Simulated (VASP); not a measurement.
## GeS (space group Cmcm): computed properties

Computed with PBEsol GGA, VASP's PBE PAW potentials (set 64) (plane waves; VASP).

```json
{
 "space_group": "Cmcm (63)",
 "cell": "a = 3.814 Å, b = 10.505 Å, c = 3.783 Å, α = 90.00°, β = 90.00°, γ = 90.00°",
 "volume_per_atom": "18.94 Å^3/atom",
 "band gap (over mesh and band path)": "0.16 eV",
 "smallest direct gap (over mesh and band path)": "0.90 eV",
 "hill_bulk_modulus": "48.2 GPa",
 "hill_shear_modulus": "34.7 GPa",
 "Poisson's ratio": "0.210",
 "band_edge_character_without_spin_orbit_coupling": "indirect, T-Y at 0.29 to Y-C0 at 0.14",
 "density": "4.59 g/cm³",
 "optical Γ-point spectrum": "134i, 126i, 36i, 32, 103, 188, 189, 256, 281 cm⁻¹"
}
```

```
GeS
1.0
    1.90697    -5.25237     0.00000
    1.90697     5.25237     0.00000
    0.00000     0.00000     3.78251
Ge S
2 2
Direct
  0.87023   0.12977   0.25000
  0.12977   0.87023   0.75000
  0.64363   0.35637   0.25000
  0.35637   0.64363   0.75000
```

The path is coarsely sampled, so an indirect gap can come out somewhat too large.

The structure comes from a computed database's GeS entry (Cmcm); how it stands against other phases isn't given here. It was relaxed first, which changed the volume by -8 %. Symmetry was kept, and the imaginary Γ modes show that this structure is a saddle point, not a minimum: distortions along them lower the energy. The gaps and elastic moduli are those of the symmetry-held structure.
